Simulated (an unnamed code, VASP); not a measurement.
# Zr2CO2 (Zr2CO2 MXene, 4 layers): VASP beside the unnamed code

Wanted: the spread between two codes on one cell, functional and k mesh. The structure shown is frame 15 of the unnamed code's trajectory.

Method: plane waves, with VASP 6.6.1 beside it; single point at PBE with D3(BJ), in the unnamed code.

## (1) Starting point

The cell holds 80 atoms: 16 C, 32 Zr and 32 O. Its edges and angles: a = 6.752 Å, b = 6.752 Å, c = 40.780 Å, α = 90.0°, β = 90.0°, γ = 120.0°. It derives from Zr2CO2 (Zr2CO2 MXene). As first built, before any earlier steps moved the atoms (in the runner's words): 4 layers of Zr2CO2 MXene (a = 3.31 A), 2 x 2 cells, biaxial strain +2 %, every second layer slid by 0.333 of a1 + 2 a2; facing atoms 2.84, 2.72, 2.82 A apart;. Vacuum lies along c.

## (2) the unnamed code: dynamics, PBE with D3(BJ)

The unnamed code runs on its default PAW (the set named soft_2) files.

This run makes the geometry at which the two programs are then compared.

Contents of input.yaml:

```yaml
crystal:
  lattice:
    - [6.7524, 0.0, 0.0]
    - [-3.3762, 5.84775, 0.0]
    - [0.0, 0.0, 40.78]
  atoms:
    - { symbol: C, position: [0.00404, 0.00017, 0.22835] }
    - { symbol: Zr, position: [0.16704, 0.33497, 0.26193] }
    - { symbol: Zr, position: [0.33202, 0.1635, 0.19448] }
    - { symbol: O, position: [0.33551, 0.16654, 0.28419] }
    - { symbol: O, position: [0.16881, 0.33586, 0.17151] }
    - { symbol: C, position: [0.00351, 0.50165, 0.2282] }
    - { symbol: Zr, position: [0.16715, 0.83519, 0.26144] }
    - { symbol: Zr, position: [0.33121, 0.66489, 0.19415] }
    - { symbol: O, position: [0.33593, 0.66698, 0.28433] }
    - { symbol: O, position: [0.16337, 0.83428, 0.17136] }
    - { symbol: C, position: [0.49751, 0.99558, 0.2283] }
    - { symbol: Zr, position: [0.6677, 0.33459, 0.26154] }
    - { symbol: Zr, position: [0.83174, 0.16714, 0.19407] }
    - { symbol: O, position: [0.83438, 0.1682, 0.28441] }
    - { symbol: O, position: [0.66602, 0.33446, 0.17153] }
    - { symbol: C, position: [0.49717, 0.49893, 0.22794] }
    - { symbol: Zr, position: [0.66697, 0.83423, 0.26152] }
    - { symbol: Zr, position: [0.83586, 0.66864, 0.19466] }
    - { symbol: O, position: [0.83563, 0.66683, 0.28463] }
    - { symbol: O, position: [0.66606, 0.83417, 0.17211] }
    - { symbol: C, position: [0.16599, 0.33439, 0.41044] }
    - { symbol: Zr, position: [0.33322, 0.66542, 0.44427] }
    - { symbol: Zr, position: [0.50499, 0.50208, 0.37657] }
    - { symbol: O, position: [0.49777, 0.49861, 0.46665] }
    - { symbol: O, position: [0.33488, 0.66765, 0.35418] }
    - { symbol: C, position: [0.16912, 0.83649, 0.41034] }
    - { symbol: Zr, position: [0.33487, 0.16828, 0.44432] }
    - { symbol: Zr, position: [0.49906, 3.0e-05, 0.37668] }
    - { symbol: O, position: [0.50046, 0.0016, 0.4668] }
    - { symbol: O, position: [0.3321, 0.16482, 0.35355] }
    - { symbol: C, position: [0.66777, 0.33457, 0.41046] }
    - { symbol: Zr, position: [0.83189, 0.6645, 0.44395] }
    - { symbol: Zr, position: [0.00231, 0.49905, 0.37638] }
    - { symbol: O, position: [0.0014, 0.50298, 0.46664] }
    - { symbol: O, position: [0.8319, 0.66599, 0.35389] }
    - { symbol: C, position: [0.66632, 0.83347, 0.4104] }
    - { symbol: Zr, position: [0.83351, 0.16744, 0.44408] }
    - { symbol: Zr, position: [0.99968, 0.00104, 0.37694] }
    - { symbol: O, position: [0.00213, 0.00164, 0.46707] }
    - { symbol: O, position: [0.83154, 0.16179, 0.35393] }
    - { symbol: C, position: [0.99981, 0.00213, 0.59003] }
    - { symbol: Zr, position: [0.16633, 0.33536, 0.62304] }
    - { symbol: Zr, position: [0.33231, 0.16612, 0.55683] }
    - { symbol: O, position: [0.3352, 0.16705, 0.64627] }
    - { symbol: O, position: [0.16737, 0.33307, 0.53344] }
    - { symbol: C, position: [0.99978, 0.5004, 0.58992] }
    - { symbol: Zr, position: [0.16479, 0.8338, 0.62335] }
    - { symbol: Zr, position: [0.33586, 0.66663, 0.55621] }
    - { symbol: O, position: [0.33681, 0.66889, 0.64645] }
    - { symbol: O, position: [0.16558, 0.83403, 0.53344] }
    - { symbol: C, position: [0.50258, 0.00105, 0.58997] }
    - { symbol: Zr, position: [0.66503, 0.33369, 0.62305] }
    - { symbol: Zr, position: [0.83208, 0.16468, 0.5566] }
    - { symbol: O, position: [0.83558, 0.16935, 0.64616] }
    - { symbol: O, position: [0.66712, 0.33436, 0.53345] }
    - { symbol: C, position: [0.50152, 0.50295, 0.5899] }
    - { symbol: Zr, position: [0.66344, 0.82998, 0.62355] }
    - { symbol: Zr, position: [0.83071, 0.66557, 0.5564] }
    - { symbol: O, position: [0.83484, 0.66636, 0.64631] }
    - { symbol: O, position: [0.66822, 0.83158, 0.53343] }
    - { symbol: C, position: [0.16745, 0.33622, 0.77226] }
    - { symbol: Zr, position: [0.33213, 0.66539, 0.80531] }
    - { symbol: Zr, position: [0.50275, 0.50396, 0.73857] }
    - { symbol: O, position: [0.50024, 0.49855, 0.82844] }
    - { symbol: O, position: [0.33166, 0.66736, 0.71563] }
    - { symbol: C, position: [0.16723, 0.83144, 0.77171] }
    - { symbol: Zr, position: [0.33325, 0.1654, 0.80581] }
    - { symbol: Zr, position: [0.50025, 0.00085, 0.73901] }
    - { symbol: O, position: [0.50347, 0.0016, 0.82777] }
    - { symbol: O, position: [0.33245, 0.1634, 0.71549] }
    - { symbol: C, position: [0.66784, 0.33524, 0.77208] }
    - { symbol: Zr, position: [0.83275, 0.66953, 0.80525] }
    - { symbol: Zr, position: [0.99857, 0.4995, 0.73818] }
    - { symbol: O, position: [0.99886, 0.49935, 0.82803] }
    - { symbol: O, position: [0.8321, 0.6649, 0.71491] }
    - { symbol: C, position: [0.66912, 0.833, 0.77168] }
    - { symbol: Zr, position: [0.83448, 0.16768, 0.80599] }
    - { symbol: Zr, position: [0.003, 0.00259, 0.73823] }
    - { symbol: O, position: [0.00314, 0.00277, 0.82837] }
    - { symbol: O, position: [0.83331, 0.16641, 0.71548] }
kpoints:
  mp_grid: { grid: [2, 2, 1] }
hamiltonian:
  xc: pbe
  dispersion: d3bj
scf:
  occupations: { method: fixed }
output:
  forces: true
md:
  timestep: 1.0
  n_steps: 46
  ensemble: nvt_nose_hoover
  temperature: 400
  initial_velocities: maxwell_boltzmann
  seed: 8314
```

The run is started by

```console
> dft run input.yaml --threads 8 --pin off --max-ram 15872MiB --backend cpu --events-out ev --progress --plain --runs-dir out
```

Numbers of over 12 decimals in the logs are rounded to 6 here.

The log of the run:

```text
Warning: md: disabling space-group detection — thermal motion breaks the input geometry's symmetry, so no spatial operation reduces the k-mesh or symmetrises the density; time reversal is kept, so that k and −k are solved as one point where they differ and the mesh holds both, and exact exchange and, on two spinor components, a DFT+U term hold to it where the run has them: on two components no moment then forms, and  [...]
Engine: dft, x86_64-unknown-linux-gnu
Pseudopotentials: kind: paw
Pseudopotential: C, paw, valence charge 4, recommended cutoff 420 eV (normal), C.paw
Pseudopotential: Zr, paw, valence charge 12, recommended cutoff 420 eV (normal), Zr.paw
Pseudopotential: O, paw, valence charge 6, recommended cutoff 420 eV (normal), O.paw
Functional definition: PBE
  parameter kappa = 0.804
  parameter beta = 0.066725
  exchange = pbe_x(kappa = kappa, mu = beta*pi^2/3)
  correlation = pbe_c(beta = beta)
Crystal: 80 atoms, lattice volume = 1610.253 Å³
Basis set: ecut = 420 eV, 31517 PW (Γ), exchange–correlation on 96×96×576 points (8 copies of the dense FFT grid, shifted against one another)
Bands: 400, of which v1, the nominal top of the filled ones, is band 320 counted from 1 (319 counted from 0)
Symmetry: 1 space group operations
k-points: 4
Non-local potential: C, projectors of the file, l = 0: 2, l = 1: 2, l = 2: 1
Non-local potential: Zr, projectors of the file, l = 0: 3, l = 1: 2, l = 2: 2, l = 3: 2
Non-local potential: O, projectors of the file, l = 0: 2, l = 1: 2, l = 2: 1
PAW form: soft (Blöchl's): semilocal exchange-correlation on the pseudo side does not see the compensation charge
PAW one-centre angular grid: C, 110 points (default); XC on 64 Gauss nodes
PAW one-centre angular grid: Zr, 590 points (default); XC on 64 Gauss nodes
PAW one-centre angular grid: O, 110 points (default); XC on 64 Gauss nodes
Initial density: superposition of atomic densities (neutral atoms: chi_scale 0, normalization atom), corrected by the library's trained network
Initial wavefunctions: pseudopotential atomic-orbital guess
Functional: x = pbe(κ = 0.804, μ = 0.219515), c = pbe(β = 0.066725)
SCF iter   1: F=—  HF=-156170.061170 eV  |F-HF|=—  |Δ(HF+E_count)|=         —  Δρ=5.64e-3  dr2=8.80e-1  ethr=1.77e-3  ⟨swp⟩=4.0  Hψ=5092  notcnv=0  defer=284
preconditioner: auto → Resta (q_TF=auto, 2.339 Å⁻¹)  ε∞=4.9  [insulator: Δε(μ)=1.066 eV  Ē_g=9.201 eV  n_scr=384 (ndim 8)  ℏωp=18.1 eV  f_vac=0.320  ε∞_Penn≈4.9  vacuum switching on, ρ_ref=6.1e-3 e/Å³]
SCF iter   2: F=—  HF=-156169.933948 eV  |F-HF|=—  |Δ(HF+E_count)|=   1.27e-1  Δρ=2.32e-3  dr2=8.00e-2  ethr=1.37e-4  ⟨swp⟩=2.0  Hψ=2358  notcnv=0  defer=310
SCF iter   3: F=—  HF=-156169.926609 eV  |F-HF|=—  |Δ(HF+E_count)|=   7.34e-3  Δρ=1.21e-3  dr2=2.92e-2  ethr=1.25e-5  ⟨swp⟩=2.2  Hψ=1976  notcnv=0  defer=311
SCF iter   4: F=—  HF=-156169.929306 eV  |F-HF|=—  |Δ(HF+E_count)|=   2.70e-3  Δρ=1.15e-3  dr2=3.18e-2  ethr=4.56e-6  ⟨swp⟩=2.2  Hψ=2093  notcnv=0  defer=312
SCF iter   5: F=—  HF=-156169.925977 eV  |F-HF|=—  |Δ(HF+E_count)|=   3.33e-3  Δρ=2.09e-4  dr2=9.69e-4  ethr=4.56e-6  ⟨swp⟩=2.2  Hψ=1953  notcnv=0  defer=312
SCF iter   6: F=—  HF=-156169.925992 eV  |F-HF|=—  |Δ(HF+E_count)|=   1.56e-5  Δρ=1.58e-4  dr2=6.29e-4  ethr=1.51e-7  ⟨swp⟩=3.0  Hψ=2357  notcnv=0  defer=284
SCF iter   7: F=—  HF=-156169.925953 eV  |F-HF|=—  |Δ(HF+E_count)|=   3.97e-5  Δρ=5.32e-5  dr2=8.39e-5  ethr=9.83e-8  ⟨swp⟩=2.0  Hψ=1982  notcnv=0  defer=284
SCF iter   8: F=—  HF=-156169.925593 eV  |F-HF|=—  |Δ(HF+E_count)|=   3.60e-4  Δρ=1.72e-5  dr2=8.58e-6  ethr=1.31e-8  ⟨swp⟩=2.0  Hψ=2076  notcnv=0  defer=284
SCF iter   9: F=—  HF=-156169.925608 eV  |F-HF|=—  |Δ(HF+E_count)|=   1.56e-5  Δρ=1.57e-5  dr2=5.87e-6  ethr=1.34e-9  ⟨swp⟩=2.0  Hψ=2365  notcnv=0  defer=284
SCF iter  10: F=—  HF=-156169.925608 eV  |F-HF|=—  |Δ(HF+E_count)|=   6.00e-7  Δρ=6.71e-6  dr2=1.16e-6  ethr=9.16e-10  ⟨swp⟩=2.2  Hψ=2079  notcnv=0  defer=284
SCF iter  11: F=—  HF=-156169.925608 eV  |F-HF|=—  |Δ(HF+E_count)|=   1.20e-7  Δρ=2.85e-6  dr2=2.13e-7  ethr=1.82e-10  ⟨swp⟩=2.2  Hψ=2088  notcnv=0  defer=284
SCF iter  12: F=-156169.925608 eV  HF=-156169.925608 eV  |F-HF|=7.36e-9  |Δ(HF+E_count)|=   1.46e-8  Δρ=9.84e-7  dr2=2.61e-8  ethr=1.25e-11  ⟨swp⟩=4.2  Hψ=4816  notcnv=0
SCF 1 converged in 12 iterations: F = -156169.925608 eV  dr2 = 2.61e-8
  greatest PAW one-centre occupation: 0.995 electrons in one spin orbital (limit 2), on the Zr atom at site 6 (counted from 0), in its partial waves of l = 0
[...]
md step    34: t =    34.00 fs  T =   233.6 K  F+E_penalty+E_count = -156168.16333483 eV  E_kin = 2.385699 eV  conserved = -156165.83937619 eV  (2 SCF iters)
md step    35: t =    35.00 fs  T =   237.2 K  F+E_penalty+E_count = -156168.19403117 eV  E_kin = 2.421751 eV  conserved = -156165.83936141 eV  (4 SCF iters)
md step    36: t =    36.00 fs  T =   241.1 K  F+E_penalty+E_count = -156168.22847454 eV  E_kin = 2.461814 eV  conserved = -156165.83937139 eV  (3 SCF iters)
md step    37: t =    37.00 fs  T =   245.4 K  F+E_penalty+E_count = -156168.26633775 eV  E_kin = 2.505568 eV  conserved = -156165.83940932 eV  (3 SCF iters)
md step    38: t =    38.00 fs  T =   249.9 K  F+E_penalty+E_count = -156168.30685791 eV  E_kin = 2.552259 eV  conserved = -156165.83947387 eV  (2 SCF iters)
md step    39: t =    39.00 fs  T =   254.7 K  F+E_penalty+E_count = -156168.34881969 eV  E_kin = 2.600680 eV  conserved = -156165.83956383 eV  (3 SCF iters)
md step    40: t =    40.00 fs  T =   259.4 K  F+E_penalty+E_count = -156168.39057830 eV  E_kin = 2.649190 eV  conserved = -156165.83967567 eV  (9 SCF iters)
md step    41: t =    41.00 fs  T =   264.0 K  F+E_penalty+E_count = -156168.43012279 eV  E_kin = 2.695779 eV  conserved = -156165.83980431 eV  (4 SCF iters)
md step    42: t =    42.00 fs  T =   268.1 K  F+E_penalty+E_count = -156168.46517453 eV  E_kin = 2.738165 eV  conserved = -156165.83994399 eV  (3 SCF iters)
md step    43: t =    43.00 fs  T =   271.6 K  F+E_penalty+E_count = -156168.49331482 eV  E_kin = 2.773922 eV  conserved = -156165.84008293 eV  (3 SCF iters)
md step    44: t =    44.00 fs  T =   274.3 K  F+E_penalty+E_count = -156168.51213301 eV  E_kin = 2.800627 eV  conserved = -156165.84020858 eV  (2 SCF iters)
md step    45: t =    45.00 fs  T =   275.8 K  F+E_penalty+E_count = -156168.51938584 eV  E_kin = 2.816011 eV  conserved = -156165.84031270 eV  (3 SCF iters)
[...]
md step    46: t =    46.00 fs  T =   276.0 K  F+E_penalty+E_count = -156168.51315777 eV  E_kin = 2.818129 eV  conserved = -156165.84038663 eV  (9 SCF iters)
SCF converged after 9 iterations
Free energy (F): -156168.513158 eV
Harris-Foulkes:  -156168.513158 eV  (|F-HF|=1.04e-8)
Internal energy: -156168.513158 eV  (E = F + TS)
E sigma→0 (E₀):  -156168.513158 eV
Fermi energy:    6.301284 eV
--- Per-component energies (eV) ---
  E_band       = -6725.361148
  E_kinetic    = 17666.768132
  E_local      = -549897.429927  (includes V_loc(G=0)·N_el)
  E_nonlocal   = 4410.298037
  E_hartree    = 267484.245695
  E_xc         = -8337.347174
  E_vxc        = -10117.611120  (∫ρ·V_xc dr)
  E_paw        = -101124.755747  (= ΣΔE_a)
  E_vpaw       = -3755.957864  (= ΣTr[D̂ρ^β])
  E_aug_tail   = 0.078599  (compensation charges beyond the density's cutoff)
  E_ewald      = 213648.961042
  E_disp       = -19.331815  (pairwise vdW)
  E_smearing   = -0.000000  (= −TS)
  E_closure    = -0.000000  (closes the sum)
  Σ components = -156168.513158   (vs F -156168.513158, Δ=0.00e0)
--- Forces (eV/Å), atoms counted from 1 ---
  atom   1  C     -0.23758355     0.33756806     0.46778713
  atom   2  Zr    -0.21269251     0.76962864    -0.07070901
  atom   3  Zr     0.07191233    -0.58500362    -0.05840448
  atom   4  O     -0.01364675    -0.18150813    -0.08091408
  atom   5  O     -0.44440404     0.03593552     0.04912635
  atom   6  C      0.04778698    -0.44791453     0.14428562
  atom   7  Zr     0.20662990    -0.57382692     0.14837729
  atom   8  Zr    -0.16559848     0.00160166     0.11111309
  atom   9  O     -0.32290540     0.09145677    -0.00205755
  atom  10  O      0.10223597    -0.29531745    -0.31806693
  atom  11  C     -0.43931188     0.68698191     0.33742174
  atom  12  Zr     0.23131708    -0.16921099    -0.41766403
  atom  13  Zr     0.25643389     0.03968993     0.06071219
  atom  14  O     -0.78615587     0.20018886    -0.49558450
  atom  15  O      0.32450444    -0.38260224     0.10943432
  atom  16  C      0.31931048    -0.64125945    -0.30633168
  atom  17  Zr     0.47181942     0.36625722    -0.30969333
  atom  18  Zr     0.92626937     0.21924370     0.53712947
  atom  19  O      0.52855881     0.15190014     0.17136137
  atom  20  O     -0.83035934     0.26766202    -0.26106173
  atom  21  C     -0.04312819    -0.04738571     0.33238122
  atom  22  Zr     0.58821003    -0.11858691     0.84912044
  atom  23  Zr     0.74841731     0.61436854     0.09647007
  atom  24  O     -0.00843741    -0.08642236    -0.21910388
[...]
atom  73  Zr    -0.09302944    -0.00637854     0.10948156
  atom  74  O      0.12470001    -0.22400386    -0.09591873
  atom  75  O     -0.44151173    -0.46251485     1.02339593
  atom  76  C      0.92503253     0.12072282    -0.12650799
  atom  77  Zr    -0.69778321    -0.72470562     0.34923265
  atom  78  Zr     0.75105444    -0.00415602    -0.66078891
  atom  79  O      0.12906514    -0.04738802     0.01985076
  atom  80  O      0.91196834    -0.30722801    -0.03663193
  max |Σ_I F_I| component: 3.42e-5 eV/Å
--- MD trajectory: 46 steps, t = 0.0 → 46.0 fs ---
  final state: T = 276.0 K   F+E_penalty+E_count = -156168.51315777 eV   E_kin = 2.818129 eV
  conserved energy: peak-to-peak 2.277e-3 eV (2.846e-5 eV/atom) over 46.0 fs
```

It took 12 min on 8 threads of AMD EPYC 7R43 (Zen 3), shared host; peak memory 12 GiB.

In the SCF lines HF is the Harris–Foulkes energy and dr2 the Hartree energy of the density residual, in eV; the loop may stop once dr2 is under the threshold and the program's other checks hold. Hψ counts applications of the Hamiltonian.

(Continued in part 2 of 2.)

[Lines on the potential files, build, host, timing and source positions are cut from VASP's logs without a mark.]

[Logs are printed without paths, hosts, clocks, repeated set-up lines and the standing remarks that a program may print on its own settings, such as how far it seeks lower states.]

[Hosts, paths, dates, database ids (printed as entryN), source tags and the programs' standing remarks are cut or masked in the printed files.]
